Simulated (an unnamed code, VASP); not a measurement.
# Hf2SiH2CS2O2 (1T-SiS2 under Hf2C(OH)2 MXene, AA): VASP beside the unnamed code, part 2 of 2

Wanted: the spread between two codes on one cell, functional and k mesh. Of the first pair: The structure shown is the start of the unnamed-code relaxation below; VASP solves that cell, so the two are compared at the walk's first step.

VASP 6.6.1 and the unnamed code.

So far: Starting point; the unnamed code: relaxation, PBE with D3(BJ).

### 3. VASP: single point, PBE with D3(BJ), start cell, pair 1

Level of this step: PBE with D3(BJ); plane waves and PAW (S, Si, H, O, Hf_pv, C) (VASP).

The same cell, functional, mesh and smearing now go to VASP, with its own data sets.

Lines of VASP's logs that name or quote its potential files are left out.

File INCAR:

```
SYSTEM = Hf2SiH2CS2O2
PREC = Accurate
ENCUT = 520
EDIFF = 1E-06
NELM = 120
ISMEAR = -1
SIGMA = 0.05
LREAL = .FALSE.
ALGO = Normal
GGA = PE
IVDW = 12
NBANDS = 37
LASPH = .TRUE.
LORBIT = 11
LWAVE = .FALSE.
LCHARG = .FALSE.
ISIF = 2
LDIPOL = .TRUE.
IDIPOL = 3
DIPOL = 0.5 0.5 0.503
LVHAR = .TRUE.
GGA_COMPAT = .FALSE.
NELMDL = -8
KPAR = 2
```

File POSCAR:

```
Hf2SiH2CS2O2
1.0
    3.2945000000      0.0000000000      0.0000000000
   -1.6472500000      2.8531210000      0.0000000000
    0.0000000000      0.0000000000     53.7518010000
S Si H O Hf C
2 1 2 2 2 1
Direct
    0.6666666083      0.3333332165      0.3944053893
    0.3333332165      0.6666664330      0.4276852789
    0.0000000000      0.0000000000      0.4110453341
    0.3333332165      0.6666664330      0.4769859525
    0.6666666083      0.3333332165      0.6055946107
    0.3333332165      0.6666664330      0.4952178998
    0.6666666083      0.3333332165      0.5873626634
    0.6666666083      0.3333332165      0.5171468766
    0.3333332165      0.6666664330      0.5654337052
    0.0000000000      0.0000000000      0.5412902909
```

File KPOINTS:

```
Automatic mesh
0
Gamma
12 12 1
0 0 0
```

Potentials, in the order of the species: S, Si, H, O, Hf_pv and C (PBE family, release 64).

Started as:

```bash
mpirun -np 2 vasp_std
```

Numbers of over 12 decimals in the logs are rounded to 6 here.

What it wrote:

```text
[banner, memory and clock lines left out]
running    2 mpi-ranks, on    1 nodes
 distrk:  each k-point on    1 cores,    2 groups
 distr:  one band on    1 cores,    1 groups

 POSCAR found type information on POSCAR S SiH O HfC
 POSCAR found :  6 types and      10 ions
 LDA part: xc-table for (Slater+PW92), standard interpolation
|                                                                             |
|           W    W    AA    RRRRR   N    N  II  N    N   GGGG   !!!           |
|           W    W   A  A   R    R  NN   N  II  NN   N  G    G  !!!           |
|           W    W  A    A  R    R  N N  N  II  N N  N  G       !!!           |
|           W WW W  AAAAAA  RRRRR   N  N N  II  N  N N  G  GGG   !            |
|           WW  WW  A    A  R   R   N   NN  II  N   NN  G    G                |
|           W    W  A    A  R    R  N    N  II  N    N   GGGG   !!!           |
|                                                                             |
|     One of the lattice vectors is very long (>50 A), but AMIN is rather     |
|     large. This can spoil convergence since charge sloshing might occur     |
|     along the long lattice vector. If problems with convergence are         |
|     observed, try to decrease AMIN to a smaller value (e.g. 0.01).          |
|     Note: This warning only applies if the self-consistency cycle is        |
|     used.                                                                   |
|                                                                             |

 POSCAR, INCAR and KPOINTS ok, starting setup
 FFT: planning ... GRIDC
 FFT: planning ... GRID_SOFT
 FFT: planning ... GRID
 WAVECAR not read
 entering main loop
       N       E                     dE             d eps       ncg     rms          rms(c)
DAV:   1     0.426004075260E+03    0.42600E+03   -0.23686E+04  1694   0.112E+03
DAV:   2    -0.139709911564E+02   -0.43998E+03   -0.42563E+03  1983   0.259E+02
DAV:   3    -0.760409393833E+02   -0.62070E+02   -0.61640E+02  1698   0.958E+01
DAV:   4    -0.781668563315E+02   -0.21259E+01   -0.21166E+01  1871   0.198E+01
DAV:   5    -0.782266864241E+02   -0.59830E-01   -0.59770E-01  1972   0.303E+00
DAV:   6    -0.782285672441E+02   -0.18808E-02   -0.18802E-02  1916   0.536E-01
DAV:   7    -0.782286614304E+02   -0.94186E-04   -0.94169E-04  1988   0.104E-01
DAV:   8    -0.782286665405E+02   -0.51101E-05   -0.51099E-05  1860   0.225E-02    0.714E+01
DAV:   9    -0.686855815346E+02    0.95431E+01   -0.41651E+01  1622   0.240E+01    0.507E+01
DAV:  10    -0.104363073126E+03   -0.35677E+02   -0.21053E+02  2052   0.301E+01    0.303E+01
DAV:  11    -0.477113137684E+03   -0.37275E+03   -0.63578E+03  2522   0.970E+01    0.143E+02
DAV:  12    -0.291327277688E+03    0.18579E+03   -0.59590E+02  1936   0.932E+01    0.990E+01
DAV:  13    -0.501551807226E+02    0.24117E+03   -0.94174E+02  2204   0.394E+01    0.357E+01
DAV:  14    -0.782138712089E+02   -0.28059E+02   -0.27510E+02  1962   0.402E+01    0.214E+01
[...]
DAV:  66    -0.680449708331E+02   -0.69843E-05   -0.39588E-06  1561   0.969E-03    0.182E-02
DAV:  67    -0.680449732599E+02   -0.24269E-05   -0.61314E-07  1236   0.330E-03    0.154E-02
DAV:  68    -0.680449754209E+02   -0.21609E-05   -0.19351E-06  1248   0.616E-03    0.874E-03
DAV:  69    -0.680449772624E+02   -0.18416E-05   -0.40358E-07  1048   0.310E-03    0.731E-03
DAV:  70    -0.680449796525E+02   -0.23900E-05   -0.17644E-07  1118   0.182E-03    0.484E-03
DAV:  71    -0.680449812993E+02   -0.16468E-05   -0.17937E-07  1098   0.160E-03    0.342E-03
DAV:  72    -0.680449831204E+02   -0.18212E-05   -0.20200E-07  1127   0.161E-03    0.280E-03
DAV:  73    -0.680449836071E+02   -0.48670E-06   -0.72129E-08  1008   0.124E-03
   1 F= -.70120037E+02 E0= -.70108579E+02  d E =-.229161E-01
```

From OUTCAR (step 3):

```text
ion  position               nearest neighbor table
   1  0.667  0.333  0.394-   3 2.10   3 2.10   3 2.10   2 2.61   2 2.61   2 2.61
   2  0.333  0.667  0.428-   3 2.10   3 2.10   3 2.10   1 2.61   1 2.61   1 2.61
   3  0.000  0.000  0.411-   2 2.10   1 2.10   1 2.10   2 2.10   2 2.10   1 2.10
   4  0.333  0.667  0.477-   6 0.98
   5  0.667  0.333  0.606-   7 0.98
   6  0.333  0.667  0.495-   4 0.98   8 2.24   8 2.24   8 2.24
   7  0.667  0.333  0.587-   5 0.98   9 2.24   9 2.24   9 2.24
   8  0.667  0.333  0.517-   6 2.24   6 2.24   6 2.24  10 2.30  10 2.30  10 2.30   9 3.22   9 3.22
                             9 3.22
   9  0.333  0.667  0.565-   7 2.24   7 2.24   7 2.24  10 2.30  10 2.30  10 2.30   8 3.22   8 3.22
                             8 3.22
  10  0.000  0.000  0.541-   9 2.30   8 2.30   8 2.30   9 2.30   9 2.30   8 2.30

  LATTYP: Found a hexagonal cell.
 ALAT       =     3.2945000000
 C/A-ratio  =    16.3156172409

 Subroutine GETGRP returns: Found  6 space group operations
 (whereof  6 operations were pure point group operations)

The static configuration has the point symmetry C_3v.

 Found     19 irreducible k-points:

   k-points           NKPTS =     19   k-points in BZ     NKDIM =     19   number of bands    NBANDS=     37

   dimension x,y,z NGX =    28 NGY =   28 NGZ =  400
   dimension x,y,z NGXF=    56 NGYF=   56 NGZF=  800

   ENCUT  =  520.0 eV  38.22 Ry    6.18 a.u.   6.13  6.13 99.94*2*pi/ulx,y,z

   NELECT =      54.0000    total number of electrons

 k-points in reciprocal lattice and weights: Automatic mesh
   0.00000000  0.00000000  0.00000000       0.007
   0.08333333  0.00000000  0.00000000       0.042
   0.16666667 -0.00000000  0.00000000       0.042
   0.25000000  0.00000000  0.00000000       0.042
   0.33333333 -0.00000000  0.00000000       0.042
   0.41666667 -0.00000000  0.00000000       0.042
   0.50000000  0.00000000  0.00000000       0.021
   0.08333333  0.08333333  0.00000000       0.042
   0.16666667  0.08333333  0.00000000       0.083
[...]
0.33333333  0.25000000  0.00000000       0.083
   0.33333333  0.33333333  0.00000000       0.014

 dipolmoment           0.000000      0.000000     -0.067234 electrons x Angstroem

 average (electrostatic) potential at core
       1 -93.9680       2 -94.2534       3 -92.1884       4 -43.4088       5 -43.5342
       6 -79.7229       7 -79.7868       8 -44.2079       9 -44.2160      10 -55.5139

 E-fermi :  -0.8657

 k-point     1 :       0.0000    0.0000    0.0000
  band No.  band energies     occupation
    ...
     23      -5.4961      2.00000
     24      -3.3612      2.00000
     25      -3.3612      2.00000
     26      -3.3116      2.00000
     27      -1.2484      1.99905
     28      -0.6768      0.04474
     29      -0.4162      0.00025
     30      -0.4162      0.00025
     31      -0.3178      0.00003
     32       0.3975      0.00000
    ...

 k-point     2 :       0.0833    0.0000    0.0000
  band No.  band energies     occupation
    ...
     23      -4.9203      2.00000
     24      -3.7587      2.00000
     25      -3.4534      2.00000
     26      -2.9795      2.00000
     27      -1.1427      1.99219
     28      -0.7968      0.40302
     29      -0.4228      0.00028
     30      -0.2251      0.00001
     31      -0.0463      0.00000
     32       0.7215      0.00000
    ...

 k-point     3 :       0.1667   -0.0000    0.0000
  band No.  band energies     occupation
    ...
     24      -4.2876      2.00000
     25      -3.6344      2.00000
     26      -2.7674      2.00000
     27      -1.3899      1.99994
     28      -0.8451      0.79734
     29      -0.0981      0.00000
     30       0.1784      0.00000
     31       0.2692      0.00000
     32       0.7595      0.00000
     33       1.1935      0.00000
    ...

 Edisp (eV)   -2.07505

  Total      11.07739    11.07739    10.29803    -0.00000     0.00000     0.00000
  in kB      35.12733    35.12734    32.65593    -0.00000     0.00000     0.00000
  external pressure =       34.30 kB  Pullay stress =        0.00 kB

  energy-cutoff  :      520.00
  volume of cell :      505.25
      direct lattice vectors                 reciprocal lattice vectors
     3.294500000  0.000000000  0.000000000     0.303536197  0.175246686  0.000000000
    -1.647250000  2.853121000  0.000000000     0.000000000  0.350493372  0.000000000
     0.000000000  0.000000000 53.751801000     0.000000000  0.000000000  0.018604028

 POSITION                                       TOTAL-FORCE (eV/Angst)
 -----------------------------------------------------------------------------------
      1.64725      0.95104     21.20000        -0.000000      0.000000     -6.814749
      0.00000      1.90208     22.98885         0.000000     -0.000000      7.382982
      0.00000      0.00000     22.09443        -0.000000     -0.000000     -0.185289
      0.00000      1.90208     25.63885         0.000000      0.000000     -0.541275
      1.64725      0.95104     32.55180         0.000000      0.000000      0.368476
      0.00000      1.90208     26.61885        -0.000000      0.000000     -1.066166
      1.64725      0.95104     31.57180         0.000000      0.000000      0.981613
      1.64725      0.95104     27.79758        -0.000000      0.000000      2.982952
      0.00000      1.90208     30.39308         0.000000      0.000000     -3.048545
      0.00000      0.00000     29.09533        -0.000000      0.000000     -0.059999
 -----------------------------------------------------------------------------------
    total drift:                               -0.000000      0.002065      0.000200

  FREE ENERGIE OF THE ION-ELECTRON SYSTEM (eV)
  ---------------------------------------------------
  free  energy   TOTEN  =       -70.1200366727 eV

  energy  without entropy=      -70.0971205751  energy(sigma->0) =      -70.10857862

 vacuum level on the upper side and lower side of the slab         1.989         3.281

 total charge
# of ion       s       p       d       tot
------------------------------------------
    1        1.346   2.570   0.000   3.916
    2        1.348   2.562   0.000   3.910
    3        0.700   0.991   0.000   1.691
    4        0.597   0.123   0.000   0.719
    5        0.601   0.121   0.000   0.721
    6        1.551   3.607   0.000   5.159
    7        1.558   3.596   0.000   5.154
    8        0.285   6.515   1.661   8.461
    9        0.287   6.517   1.657   8.462
   10        0.858   1.539   0.000   2.398
--------------------------------------------------
tot          9.131  28.142   3.318  40.591

[... 3 further parts left out ...]
```

### 4. Differences

Known differences besides the potentials themselves: the unnamed code cuts the interaction across the vacuum, VASP repeats the sheet with a dipole correction (LDIPOL); the data sets hold 86 valence electrons in the unnamed code (on its default PAW (the set named soft_2) files) and 54 in VASP; the cutoff is 420 eV in the unnamed code and 520 eV in VASP. Total energies have different zeros and are not compared.

Forces (eV/Å; atoms numbered as in POSCAR):

| atom | unnamed code x, y, z | VASP x, y, z |
| --- | --- | --- |
| S1 | 0.000, 0.000, -6.848 | 0.000, 0.000, -6.815 |
| S2 | 0.000, 0.000, 7.415 | 0.000, 0.000, 7.383 |
| Si3 | 0.000, 0.000, -0.185 | 0.000, 0.000, -0.185 |
| H4 | 0.000, 0.000, -0.452 | 0.000, 0.000, -0.541 |
| H5 | 0.000, 0.000, 0.277 | 0.000, 0.000, 0.368 |
| O6 | 0.000, 0.000, -1.287 | 0.000, 0.000, -1.066 |
| O7 | 0.000, 0.000, 1.212 | 0.000, 0.000, 0.982 |
| Hf8 | 0.000, 0.000, 3.008 | 0.000, 0.000, 2.983 |
| Hf9 | 0.000, 0.000, -3.080 | 0.000, 0.000, -3.049 |
| C10 | 0.000, 0.000, -0.060 | 0.000, 0.000, -0.060 |

The forces differ by 64 meV/Å r.m.s., which is 3.2 % of the r.m.s. force of 2.014 eV/Å (both taken over all components). Where the cell holds vacuum, a pressure given here is an average over it and none of the material.

### 5. The unnamed code: relaxation, PBE with D3(BJ)

This run makes the geometry at which the two programs are then compared.

The structure compared here is the end of the unnamed-code relaxation.

This is the run of step 2 again, met here at its other cell.

### 6. VASP: single point, PBE with D3(BJ), relaxed cell, pair 2

The same cell, functional, mesh and smearing now go to VASP, with its own data sets.

INCAR is that of step 3.

File POSCAR:

```
Hf2SiH2CS2O2
1.0
    3.2802637502      0.0000000000      0.0000000000
   -1.6401318751      2.8407917388      0.0000000000
    0.0000000000      0.0000000000     53.7518011805
S Si H O Hf C
2 1 2 2 2 1
Direct
    0.6666666667      0.3333333333      0.3876954115
    0.3333333333      0.6666666667      0.4366750096
    0.0000000000      0.0000000000      0.4117924213
    0.3333333333      0.6666666667      0.4755404248
    0.6666666667      0.3333333333      0.6063412503
    0.3333333333      0.6666666667      0.4940913747
    0.6666666667      0.3333333333      0.5881946384
    0.6666666667      0.3333333333      0.5178636118
    0.3333333333      0.6666666667      0.5632668228
    0.0000000000      0.0000000000      0.5407070388
```

KPOINTS is that of step 3.

Started as:

```bash
mpirun -np 2 vasp_std
```

What it wrote:

```text
[banner, memory and clock lines left out]
running    2 mpi-ranks, on    1 nodes
[...]
LDA part: xc-table for (Slater+PW92), standard interpolation
 [... a notice as in an earlier step ...]

 POSCAR, INCAR and KPOINTS ok, starting setup
[...]
entering main loop
       N       E                     dE             d eps       ncg     rms          rms(c)
DAV:   1     0.412930950878E+03    0.41293E+03   -0.23463E+04  1702   0.111E+03
DAV:   2    -0.189140748986E+02   -0.43185E+03   -0.42050E+03  1972   0.257E+02
DAV:   3    -0.790119234910E+02   -0.60098E+02   -0.59571E+02  1696   0.944E+01
DAV:   4    -0.811144511106E+02   -0.21025E+01   -0.20932E+01  1860   0.196E+01
[...]
DAV:  65    -0.714772684186E+02    0.81721E-05   -0.13152E-05  1654   0.108E-02    0.164E-02
DAV:  66    -0.714772716968E+02   -0.32782E-05   -0.43246E-06  1645   0.659E-03    0.134E-02
DAV:  67    -0.714772724440E+02   -0.74721E-06   -0.46588E-07  1232   0.324E-03
   1 F= -.73554953E+02 E0= -.73545756E+02  d E =-.183931E-01
```

Hardware: 2 MPI ranks of Intel Xeon Platinum 8375C at 2.90GHz (Ice Lake), shared host.

From OUTCAR (step 6):

```text
 Edisp (eV)   -2.07768

  Total      -0.78331    -0.78331    -0.54501    -0.00000    -0.00000     0.00000
  in kB      -2.50555    -2.50555    -1.74331    -0.00000    -0.00000     0.00000
  external pressure =       -2.25 kB  Pullay stress =        0.00 kB

 POSITION                                       TOTAL-FORCE (eV/Angst)
 -----------------------------------------------------------------------------------
      1.64013      0.94693     20.83933         0.000000     -0.000000      0.024174
     -0.00000      1.89386     23.47207        -0.000000     -0.000000     -0.015229
      0.00000      0.00000     22.13458         0.000000     -0.000000     -0.008901
     -0.00000      1.89386     25.56115         0.000000     -0.000000     -0.069355
      1.64013      0.94693     32.59193        -0.000000     -0.000000      0.096587
     -0.00000      1.89386     26.55830         0.000000      0.000000      0.190681
      1.64013      0.94693     31.61652         0.000000     -0.000000     -0.215720
      1.64013      0.94693     27.83610        -0.000000     -0.000000     -0.005910
     -0.00000      1.89386     30.27661        -0.000000     -0.000000      0.007800
      0.00000      0.00000     29.06398        -0.000000     -0.000000     -0.004126
 -----------------------------------------------------------------------------------
    total drift:                               -0.000000     -0.000000     -0.000777

  FREE ENERGIE OF THE ION-ELECTRON SYSTEM (eV)
  ---------------------------------------------------
  free  energy   TOTEN  =       -73.5549528168 eV

  energy  without entropy=      -73.5365597135  energy(sigma->0) =      -73.54575627

[... 1 part as in an earlier step ...]

[... 2 further parts left out ...]
[key lines of the parts left out:]
E-fermi :  -0.9338
```

### 7. Comparison

What differs besides the data sets and the points named for the pairs above, as far as they apply: the data sets hold 86 valence electrons in the unnamed code (on its default PAW (the set named soft_2) files) and 54 in VASP. Total energies have different zeros and are not compared.

Forces (eV/Å; atoms numbered as in POSCAR):

| atom | unnamed code x, y, z | VASP x, y, z |
| --- | --- | --- |
| S1 | 0.000, 0.000, 0.001 | 0.000, 0.000, 0.024 |
| S2 | 0.000, 0.000, 0.000 | 0.000, 0.000, -0.015 |
| Si3 | 0.000, 0.000, -0.001 | 0.000, 0.000, -0.009 |
| H4 | 0.000, 0.000, -0.002 | 0.000, 0.000, -0.069 |
| H5 | 0.000, 0.000, -0.001 | 0.000, 0.000, 0.097 |
| O6 | 0.000, 0.000, 0.002 | 0.000, 0.000, 0.191 |
| O7 | 0.000, 0.000, 0.002 | 0.000, 0.000, -0.216 |
| Hf8 | 0.000, 0.000, 0.000 | 0.000, 0.000, -0.006 |
| Hf9 | 0.000, 0.000, 0.001 | 0.000, 0.000, 0.008 |
| C10 | 0.000, 0.000, -0.001 | 0.000, 0.000, -0.004 |

The forces differ by 57 meV/Å r.m.s., where the r.m.s. force is 0.001 eV/Å in the unnamed code and 0.057 eV/Å in VASP: the atoms lie near their places of rest in the unnamed code, so a percentage would say little (all taken over all components). Where the cell holds vacuum, a pressure given here is an average over it and none of the material.

### 8. What came out

* r.m.s. force difference (single point, PBE with D3(BJ), start cell, pair 1): 3.2 % of the r.m.s. force
* r.m.s. force difference (single point, PBE with D3(BJ), relaxed cell, pair 2): 57 meV/Å

In words: The r.m.s. force difference is 57 meV/Å (single point, PBE with D3(BJ), relaxed cell, pair 2), beyond the 12 meV/Å picked in this series as the mark of a large difference. The data sets hold unlike numbers of valence electrons (86 in the unnamed code and 54 in VASP), so part of the differences may come from the potentials. What causes the difference of the single point, PBE with D3(BJ), start cell, pair 1 pair stays open here. What causes the difference of the single point, PBE with D3(BJ), relaxed cell, pair 2 pair stays open here. Such differences can come from data sets, numerical settings and the points named under the comparisons, not from the functional's error against experiment.

[Lines on the potential files, build, host, timing and source positions are cut from VASP's logs without a mark.]

[Logs are printed without paths, hosts, clocks, repeated set-up lines and the standing remarks that a program may print on its own settings, such as how far it seeks lower states.]

[Hosts, paths, dates, database ids (printed as entryN), source tags and the programs' standing remarks are cut or masked in the printed files.]

[VASP runs that did not converge can be left out without a line of their own.]
